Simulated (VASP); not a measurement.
# CaBeBC: relaxation of cell and atoms with PBE+D3

CaBeBC:

```
Ca Be B C
1.0
     3.30873    0.00000    0.00000
    -1.65436    2.86544    0.00000
     0.00000    0.00000    5.13044
Ca Be B C
1 1 1 1
Direct
  0.33333 0.66667 0.52855
  0.00000 0.00000 0.97873
  0.66667 0.33333 0.14802
  0.66667 0.33333 0.86833
```

The cell was built by a generator and needn't be a form met in nature.

```
Program                : VASP 6.6.1
Task                   : relaxation of cell and atoms
Functional             : PBE
Dispersion             : D3
Potentials or basis    : VASP PAW PBE potentials, release 64 (Ca_sv, Be, B, C)
Cutoff                 : 600 eV
k mesh                 : 7 × 7 × 4
Occupations            : fermi-dirac, width 0.05 eV
Spin                   : no spin polarisation
Further INCAR settings : ALGO = Normal; EDIFF = 1e-06; IBRION = 2; EDIFFG = -0.01; NSW = 40; ISIF = 3
```

| Item | Value |
| --- | --- |
| Relaxed volume | 11.88 Å³/atom |
| Relaxed cell | a = 3.279 Å, b = 3.279 Å, c = 5.104 Å, α = 90.00°, β = 90.00°, γ = 120.00° |
| Space group after relaxing (to 0.05 Å) | P3m1 (No. 156) |
| Energy gained by relaxing | 1.9 meV/atom |
| Ionic steps | 10 |
| Pressure after relaxing | 0.0 GPa |
| Band gap on the k mesh | none (metal or under the smearing width) |
| Dispersion energy per atom | -0.166 eV |

Forces in eV/Å, atoms in the order of the input:
```
Ca   0.000  0.000  0.002
Be   0.000  0.000 -0.002
B    0.000  0.000  0.002
C    0.000  0.000 -0.003
```

Step by step:
```
step  energy change (eV)  largest force (eV/Å)  pressure (GPa)  volume (Å³)
   1              0.0000                0.0450           -2.08        48.64
   2             -0.0070                0.2053            0.26        47.54
   3             -0.0070                0.1973            0.16        47.59
   4             -0.0029                0.5731           -0.33        47.34
   5             -0.0076                0.0218            0.02        47.53
   6             -0.0076                0.0170            0.00        47.54
   7             -0.0077                0.0126           -0.03        47.55
   8             -0.0077                0.0150            0.02        47.53
   9             -0.0077                0.0172            0.02        47.53
  10             -0.0077                0.0029            0.02        47.52
```

Final structure:
```xyz
4
Lattice="3.2791 0.0000 0.0000 -1.6396 2.8398 0.0000 0.0000 0.0000 5.1036" Properties=species:S:1:pos:R:3 pbc="T T T"
Ca    0.0000    1.8932    2.6977
Be   -1.6396    2.8398    4.9901
B     1.6396    0.9466    0.7612
C     1.6396    0.9466    4.4306
```

Levels at points of the mesh, in eV from the Fermi level:
```csv
k point,band 5,band 6,band 7,band 8,band 9,band 10,band 11,band 12,band 13
"(0.00, 0.00, 0.00)",-13.03,-5.46,-3.91,-1.42,-1.42,2.45,4.50,4.50,4.77
"(0.00, 0.00, 0.50)",-12.80,-6.88,-1.66,-1.33,-1.33,1.52,3.36,3.36,5.06
```

Run time: 2.5 min on 1 thread of Intel(R) Xeon(R) Platinum 8488C (Sapphire Rapids), on a shared host, peak memory 0.24 GiB.

Caveat: pairwise dispersion overbinds metals, which lowers pressure and volume.
